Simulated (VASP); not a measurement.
# SiNi with PBEsol + U: from relaxation to properties, part 6 of 10

What structure does SiNi take at this level, and what are its properties? The start is a cell from a database of measured crystal structures.

VASP 6.6.1; PBEsol, DFT+U (Ni d 4 eV), spin-polarised from a ferromagnetic start; plane waves and PAW (Si, Ni).

Still holding for the runs below: A U on the itinerant d states of such a compound is hard to justify; it moves the bands at the Fermi level.

So far. Step 5 (Bands along the symmetry lines (PBEsol + U)): Of the bands kept, 4 cross the Fermi level on this path.

## (6) Density of states (PBEsol + U)

A density of states needs more k-points than a total energy, and tetrahedra (ISMEAR = -5) or a smearing that fits the mesh; LORBIT projects the states on the PAW spheres. The mesh is finer than in the run before.

The input, INCAR:

```
SYSTEM = SiNi
PREC = Accurate
ENCUT = 400
EDIFF = 1E-06
NELM = 100
ISMEAR = -5
SIGMA = 0.05
LREAL = .FALSE.
ALGO = Normal
GGA = PS
NBANDS = 55
ISPIN = 2
MAGMOM = 0 0 0 0 1 1 1 1
LDAU = .TRUE.
LDAUTYPE = 2
LDAUL = -1 2
LDAUU = 0 4
LDAUJ = 0 0
LDAUPRINT = 1
LASPH = .TRUE.
LMAXMIX = 4
LORBIT = 11
LWAVE = .FALSE.
LCHARG = .FALSE.
KPAR = 4
NEDOS = 2001
```

The input, POSCAR:

```
SiNi
1.0
    5.0365471044      0.0000000000      0.0000000000
    0.0000000000      3.3064241409      0.0000000000
    0.0000000000      0.0000000000      5.4607462501
Si Ni
4 4
Direct
    0.3197511308      0.7500000000      0.0869212313
    0.1802488692      0.2500000000      0.5869212313
    0.8197511308      0.7500000000      0.4130787687
    0.6802488692      0.2500000000      0.9130787687
    0.0098935867      0.2500000000      0.1872423958
    0.4901064133      0.7500000000      0.6872423958
    0.5098935867      0.2500000000      0.3127576042
    0.9901064133      0.7500000000      0.8127576042
```

The input, KPOINTS:

```
Automatic mesh
0
Gamma
7 10 6
0 0 0
```

The projector-augmented-wave data sets are Si and Ni (PBE family, release 64).

Command:

```bash
mpirun -np 4 vasp_std
```

Log:

```text
[... set-up lines as in an earlier step ...]
 entering main loop
       N       E                     dE             d eps       ncg     rms          rms(c)
DAV:   1     0.358039406926E+03    0.35804E+03   -0.18421E+04 21159   0.101E+03
DAV:   2    -0.399863313372E+01   -0.36204E+03   -0.32904E+03 21127   0.256E+02
DAV:   3    -0.452753195019E+02   -0.41277E+02   -0.38885E+02 23415   0.939E+01
DAV:   4    -0.464319320939E+02   -0.11566E+01   -0.11511E+01 24712   0.165E+01
DAV:   5    -0.464538405467E+02   -0.21908E-01   -0.21898E-01 24661   0.200E+00    0.275E+01
DAV:   6    -0.509991782107E+02   -0.45453E+01   -0.36904E+01 25472   0.925E+01    0.245E+01
DAV:   7    -0.428195837967E+02    0.81796E+01   -0.17332E+01 26243   0.603E+01    0.548E+00
DAV:   8    -0.428115553983E+02    0.80284E-02   -0.74478E-01 27134   0.470E+00    0.299E+00
DAV:   9    -0.427678365950E+02    0.43719E-01   -0.11621E-01 27510   0.364E+00    0.877E-01
DAV:  10    -0.427705500649E+02   -0.27135E-02   -0.13392E-02 27261   0.835E-01    0.457E-01
DAV:  11    -0.427710478557E+02   -0.49779E-03   -0.22497E-03 29780   0.358E-01    0.198E-01
DAV:  12    -0.427713834085E+02   -0.33555E-03   -0.99233E-04 25617   0.322E-01    0.853E-02
DAV:  13    -0.427714391876E+02   -0.55779E-04   -0.16211E-04 25327   0.980E-02    0.270E-02
DAV:  14    -0.427714356593E+02    0.35283E-05   -0.19855E-05 26070   0.308E-02    0.108E-02
DAV:  15    -0.427714337597E+02    0.18996E-05   -0.19262E-06 18306   0.101E-02    0.514E-03
DAV:  16    -0.427714325115E+02    0.12482E-05   -0.47849E-07 13983   0.453E-03    0.242E-03
DAV:  17    -0.427714329546E+02   -0.44306E-06   -0.20597E-07 13703   0.334E-03
   1 F= -.42771433E+02 E0= -.42771433E+02  d E =0.000000E+00  mag=    -0.0000
 -----------------------------------------------------------------------------
|                                                                             |
|           W    W    AA    RRRRR   N    N  II  N    N   GGGG   !!!           |
|           W    W   A  A   R    R  NN   N  II  NN   N  G    G  !!!           |
|           W    W  A    A  R    R  N N  N  II  N N  N  G       !!!           |
|           W WW W  AAAAAA  RRRRR   N  N N  II  N  N N  G  GGG   !            |
|           WW  WW  A    A  R   R   N   NN  II  N   NN  G    G                |
|           W    W  A    A  R    R  N    N  II  N    N   GGGG   !!!           |
|                                                                             |
|     Tetrahedron method does not include variations of the Fermi             |
|     occupations, so forces and stress will be inaccurate. We suggest        |
|     using a different smearing scheme ISMEAR = 1 or 2 for metals in         |
|     relaxations.                                                            |
|                                                                             |
 -----------------------------------------------------------------------------
```

The job ended after 2.1 min (4 MPI ranks of AMD EPYC 9R45, shared host; peak memory 2 GiB).

From OUTCAR (step 6):

```text
   k-points           NKPTS =     96   k-points in BZ     NKDIM =     96   number of bands    NBANDS=     55

   NELECT =      56.0000    total number of electrons

atom =   5  type =  2  l = 2

 onsite density matrix

spin component  1

  0.8683  0.0275  0.0000 -0.0000 -0.0000
  0.0275  0.8397 -0.0000  0.0000  0.0000
  0.0000 -0.0000  0.8840 -0.0185  0.0175
 -0.0000  0.0000 -0.0185  0.8807 -0.0164
 -0.0000  0.0000  0.0175 -0.0164  0.8935

spin component  2

 occupancies and eigenvectors

  o =  0.8230  v =  0.0000  0.0000  0.0000  0.0000  0.0000 -0.5190  0.8547  0.0000 -0.0000 -0.0000      0.0000  0.0000  0.0000  0.0000  0.0000  0.0000  0.0000  0.0000  0.0000  0.0000
  o =  0.8230  v = -0.5190  0.8548  0.0000 -0.0000 -0.0000  0.0000  0.0000  0.0000  0.0000  0.0000      0.0000  0.0000  0.0000  0.0000  0.0000  0.0000  0.0000  0.0000  0.0000  0.0000
  o =  0.8638  v =  0.0000  0.0000  0.0000  0.0000  0.0000  0.0000  0.0000 -0.6651 -0.7465 -0.0195      0.0000  0.0000  0.0000  0.0000  0.0000  0.0000  0.0000  0.0000  0.0000  0.0000
  o =  0.8638  v =  0.0000  0.0000 -0.6651 -0.7465 -0.0194  0.0000  0.0000  0.0000  0.0000  0.0000      0.0000  0.0000  0.0000  0.0000  0.0000  0.0000  0.0000  0.0000  0.0000  0.0000
  o =  0.8729  v =  0.0000  0.0000  0.0000  0.0000  0.0000  0.0000  0.0000 -0.4957  0.4217  0.7593      0.0000  0.0000  0.0000  0.0000  0.0000  0.0000  0.0000  0.0000  0.0000  0.0000
  o =  0.8729  v =  0.0000  0.0000 -0.4956  0.4218  0.7593  0.0000  0.0000  0.0000  0.0000  0.0000      0.0000  0.0000  0.0000  0.0000  0.0000  0.0000  0.0000  0.0000  0.0000  0.0000
  o =  0.8850  v =  0.0000  0.0000  0.0000  0.0000  0.0000 -0.8547 -0.5190 -0.0000  0.0000  0.0000      0.0000  0.0000  0.0000  0.0000  0.0000  0.0000  0.0000  0.0000  0.0000  0.0000
  o =  0.8850  v = -0.8548 -0.5190 -0.0000  0.0000  0.0000  0.0000  0.0000  0.0000  0.0000  0.0000      0.0000  0.0000  0.0000  0.0000  0.0000  0.0000  0.0000  0.0000  0.0000  0.0000
  o =  0.9214  v =  0.0000  0.0000  0.0000  0.0000  0.0000  0.0000  0.0000  0.5586 -0.5146  0.6505      0.0000  0.0000  0.0000  0.0000  0.0000  0.0000  0.0000  0.0000  0.0000  0.0000
  o =  0.9214  v =  0.0000  0.0000  0.5586 -0.5146  0.6505  0.0000  0.0000  0.0000  0.0000  0.0000      0.0000  0.0000  0.0000  0.0000  0.0000  0.0000  0.0000  0.0000  0.0000  0.0000

atom =   6  type =  2  l = 2

 onsite density matrix

spin component  1

  0.8683 -0.0275 -0.0000  0.0000 -0.0000
 -0.0275  0.8397 -0.0000  0.0000  0.0000
 -0.0000 -0.0000  0.8840  0.0185  0.0175
  0.0000  0.0000  0.0185  0.8807  0.0164
 -0.0000  0.0000  0.0175  0.0164  0.8935

spin component  2

  0.8683 -0.0275 -0.0000  0.0000 -0.0000
 -0.0275  0.8397  0.0000  0.0000  0.0000
 -0.0000  0.0000  0.8840  0.0185  0.0175
  0.0000  0.0000  0.0185  0.8807  0.0164
 -0.0000  0.0000  0.0175  0.0164  0.8935

 occupancies and eigenvectors

  o =  0.8230  v =  0.0000  0.0000  0.0000  0.0000  0.0000  0.5190  0.8547  0.0000 -0.0000  0.0000      0.0000  0.0000  0.0000  0.0000  0.0000  0.0000  0.0000  0.0000  0.0000  0.0000
  o =  0.8230  v =  0.5190  0.8548  0.0000 -0.0000  0.0000  0.0000  0.0000  0.0000  0.0000  0.0000      0.0000  0.0000  0.0000  0.0000  0.0000  0.0000  0.0000  0.0000  0.0000  0.0000
  o =  0.8638  v =  0.0000  0.0000  0.0000  0.0000  0.0000  0.0000  0.0000 -0.6651  0.7465 -0.0195      0.0000  0.0000  0.0000  0.0000  0.0000  0.0000  0.0000  0.0000  0.0000  0.0000
  o =  0.8638  v =  0.0000  0.0000 -0.6651  0.7465 -0.0194  0.0000  0.0000  0.0000  0.0000  0.0000      0.0000  0.0000  0.0000  0.0000  0.0000  0.0000  0.0000  0.0000  0.0000  0.0000
  o =  0.8729  v =  0.0000  0.0000  0.0000  0.0000  0.0000  0.0000  0.0000  0.4957  0.4217 -0.7593      0.0000  0.0000  0.0000  0.0000  0.0000  0.0000  0.0000  0.0000  0.0000  0.0000
  o =  0.8729  v =  0.0000  0.0000  0.4956  0.4218 -0.7593  0.0000  0.0000  0.0000  0.0000  0.0000      0.0000  0.0000  0.0000  0.0000  0.0000  0.0000  0.0000  0.0000  0.0000  0.0000
[...]
-0.0000 -0.0000  0.8840  0.0185  0.0175
  0.0000  0.0000  0.0185  0.8807  0.0164
 -0.0000 -0.0000  0.0175  0.0164  0.8935

spin component  2

  0.8683 -0.0275 -0.0000  0.0000 -0.0000
 -0.0275  0.8397  0.0000  0.0000 -0.0000
 -0.0000  0.0000  0.8840  0.0185  0.0175
  0.0000  0.0000  0.0185  0.8807  0.0164
 -0.0000 -0.0000  0.0175  0.0164  0.8935

 occupancies and eigenvectors

atom =   8  type =  2  l = 2

 onsite density matrix

spin component  1

spin component  2

 occupancies and eigenvectors

  o =  0.8230  v =  0.0000  0.0000  0.0000  0.0000  0.0000 -0.5190  0.8547  0.0000 -0.0000 -0.0000      0.0000  0.0000  0.0000  0.0000  0.0000  0.0000  0.0000  0.0000  0.0000  0.0000
  o =  0.8230  v = -0.5190  0.8548  0.0000 -0.0000 -0.0000  0.0000  0.0000  0.0000  0.0000  0.0000      0.0000  0.0000  0.0000  0.0000  0.0000  0.0000  0.0000  0.0000  0.0000  0.0000
  o =  0.8638  v =  0.0000  0.0000  0.0000  0.0000  0.0000  0.0000 -0.0000  0.6651  0.7465  0.0195      0.0000  0.0000  0.0000  0.0000  0.0000  0.0000  0.0000  0.0000  0.0000  0.0000
  o =  0.8638  v =  0.0000 -0.0000  0.6651  0.7465  0.0194  0.0000  0.0000  0.0000  0.0000  0.0000      0.0000  0.0000  0.0000  0.0000  0.0000  0.0000  0.0000  0.0000  0.0000  0.0000
  o =  0.8729  v =  0.0000  0.0000  0.0000  0.0000  0.0000  0.0000  0.0000 -0.4957  0.4217  0.7593      0.0000  0.0000  0.0000  0.0000  0.0000  0.0000  0.0000  0.0000  0.0000  0.0000
  o =  0.8729  v =  0.0000 -0.0000  0.4956 -0.4218 -0.7593  0.0000  0.0000  0.0000  0.0000  0.0000      0.0000  0.0000  0.0000  0.0000  0.0000  0.0000  0.0000  0.0000  0.0000  0.0000
  o =  0.8850  v =  0.0000  0.0000  0.0000  0.0000  0.0000 -0.8547 -0.5190 -0.0000  0.0000  0.0000      0.0000  0.0000  0.0000  0.0000  0.0000  0.0000  0.0000  0.0000  0.0000  0.0000
  o =  0.8850  v = -0.8548 -0.5190 -0.0000  0.0000  0.0000  0.0000  0.0000  0.0000  0.0000  0.0000      0.0000  0.0000  0.0000  0.0000  0.0000  0.0000  0.0000  0.0000  0.0000  0.0000
  o =  0.9214  v =  0.0000  0.0000  0.0000  0.0000  0.0000  0.0000 -0.0000  0.5586 -0.5146  0.6505      0.0000  0.0000  0.0000  0.0000  0.0000  0.0000  0.0000  0.0000  0.0000  0.0000
  o =  0.9214  v =  0.0000 -0.0000  0.5586 -0.5146  0.6505  0.0000  0.0000  0.0000  0.0000  0.0000      0.0000  0.0000  0.0000  0.0000  0.0000  0.0000  0.0000  0.0000  0.0000  0.0000

 E-fermi :  10.9354

 spin component 1
 k-point     1 :       0.0000    0.0000    0.0000
  band No.  band energies     occupation
    ...
     24       8.3676      1.00000
     25       8.9462      1.00000
     26       9.4762      1.00000
     27       9.7471      1.00000
     28       9.8902      1.00000
     29      11.5970      0.00000
     30      12.3061      0.00000
     31      14.5587      0.00000
     32      15.1115      0.00000
     33      15.1507      0.00000
    ...

 k-point     2 :       0.1429    0.0000    0.0000
  band No.  band energies     occupation
    ...
     24       8.4163      1.00000
     25       8.8141      1.00000
     26       9.3298      1.00000
     27       9.7350      1.00000
     28      10.1650      1.00570
     29      12.2734      0.00000
     30      12.6077      0.00000
     31      14.3218      0.00000
     32      15.1259      0.00000
     33      15.2778      0.00000
    ...

  Total        0.4614534      0.0988483     -0.5377774      0.0000000      0.0000000      0.0000000
  in kB        8.1300826      1.7415520     -9.4747911      0.0000000      0.0000000      0.0000000
  external PRESSURE =       0.1322812 kB  Pullay stress =       0.0000000 kB

 POSITION                                       TOTAL-FORCE (eV/Angst)
 -----------------------------------------------------------------------------------
      1.61044      2.47982      0.47465        -0.019983      0.000000      0.010180
      0.90783      0.82661      3.20503         0.019983     -0.000000      0.010180
      4.12872      2.47982      2.25572        -0.019983     -0.000000     -0.010180
      3.42611      0.82661      4.98609         0.019983     -0.000000     -0.010180
      0.04983      0.82661      1.02248         0.015528     -0.000000     -0.033381
      2.46844      2.47982      3.75286        -0.015528      0.000000     -0.033381
      2.56810      0.82661      1.70789         0.015528      0.000000      0.033381
      4.98672      2.47982      4.43826        -0.015528      0.000000      0.033381
 -----------------------------------------------------------------------------------
    total drift:                                0.000000      0.000000      0.000000

  FREE ENERGIE OF THE ION-ELECTRON SYSTEM (eV)
  ---------------------------------------------------
  free  energy   TOTEN  =       -42.7714329546 eV

  energy  without entropy=      -42.7714329546  energy(sigma->0) =      -42.77143295

[... 8 parts as in an earlier step ...]

[... 12 further parts left out ...]
```

With tetrahedra the forces and stress of a metal are not exact derivatives of the energy.

This step gave:

- SCF cycles: 17
- irreducible k-points: 96
- free energy (TOTEN): -42.77 eV
- Fermi energy: 10.94 eV
- pressure: 0.01323 GPa
- DOS at the Fermi level, one point of the energy grid: 1.700 states/eV/cell

The density of states has structure finer than the step of the table below, so its rows give means over 0.5 eV, whole bins alone (the curve runs from -12.0 to 2.89 eV). Peaks (eV: height): total -4.30: 17.7, -3.96: 17.2, -3.48: 17.6, -2.92: 19.2; Ni d -3.75: 13.9, -3.48: 14.5, -3.27: 13.9, -2.92: 16.9; Si p -6.38: 0.717, -4.58: 1.06, -4.30: 0.928, -3.96: 0.869; Ni p -4.30: 0.569, -3.61: 0.590, -1.81: 0.579, -1.54: 0.603; Ni s -8.45: 0.328, -6.38: 0.441, -5.62: 0.360, -4.58: 0.422.

States under -12.0 eV and over 2.9 eV are left out; both spin channels agree and are summed. Table of density of states by energy, zero at the Fermi level; means over each step; values in states/eV/cell:

```csv
energy (eV),total,Ni d,Si p,Ni p,Ni s,Si s
-11.5,1.05,0.0156,0.0297,0.0621,0.176,0.331
-11.0,1.32,0.0333,0.0455,0.0948,0.183,0.420
-10.5,1.22,0.0483,0.0498,0.0978,0.142,0.387
-10.0,1.19,0.0672,0.0531,0.103,0.113,0.375
-9.5,1.59,0.113,0.0766,0.139,0.168,0.480
-9.0,1.24,0.114,0.0639,0.102,0.162,0.348
-8.5,3.13,0.484,0.127,0.245,0.280,0.954
-8.0,2.84,0.572,0.0855,0.240,0.162,0.918
-7.5,0.799,0.183,0.0201,0.0790,0.0201,0.266
-7.0,0.629,0.170,0.0999,0.0349,0.0765,0.0238
-6.5,3.61,1.14,0.557,0.199,0.354,0.128
-6.0,3.53,1.37,0.497,0.178,0.293,0.132
-5.5,4.59,2.20,0.572,0.201,0.340,0.127
-5.0,4.87,2.91,0.478,0.184,0.231,0.0854
-4.5,12.7,9.21,0.856,0.401,0.288,0.0671
-4.0,12.5,9.98,0.614,0.383,0.101,0.0538
-3.5,15.4,12.6,0.588,0.483,0.128,0.0572
-3.0,13.8,12.0,0.356,0.325,0.123,0.0402
-2.5,10.3,8.72,0.309,0.333,0.122,0.0542
-2.0,5.13,3.35,0.367,0.457,0.0951,0.0831
-1.5,4.00,2.06,0.439,0.511,0.0925,0.0867
-1.0,2.69,1.30,0.329,0.344,0.0687,0.0727
-0.5,1.77,0.902,0.212,0.181,0.0442,0.0665
0.0,1.78,0.827,0.241,0.187,0.0430,0.0816
0.5,2.58,1.10,0.377,0.263,0.0750,0.137
1.0,2.73,1.05,0.427,0.282,0.0919,0.160
1.5,2.45,0.914,0.389,0.211,0.100,0.182
2.0,3.41,1.19,0.579,0.281,0.143,0.273
2.5,2.61,0.822,0.481,0.212,0.137,0.170
```

The finer mesh and the other smearing move the Fermi level by +0.03 eV from the 5×7×4 run, a small shift, which tests the Fermi level alone. Of the states within 0.3 eV of the Fermi level, the largest shares in the PAW spheres are Ni d 47 %, Si p 13 % and Ni p 10 %. The rest lies in smaller channels or between the spheres.

[end of part 6 of 10]

[Lines on the potential files, build, host, timing and source positions are cut from VASP's logs without a mark.]

[Logs are printed without paths, hosts, clocks, repeated set-up lines and the standing remarks that a program may print on its own settings, such as how far it seeks lower states.]

[Hosts, paths, dates, database ids (printed as entryN), source tags and the programs' standing remarks are cut or masked in the printed files.]

[A measured line is paired with the nearest computed mode of its activity, which favours agreement.]

[In band tables of VASP the shares of atoms and orbitals are scaled to a sum of 1 inside the atoms' spheres.]
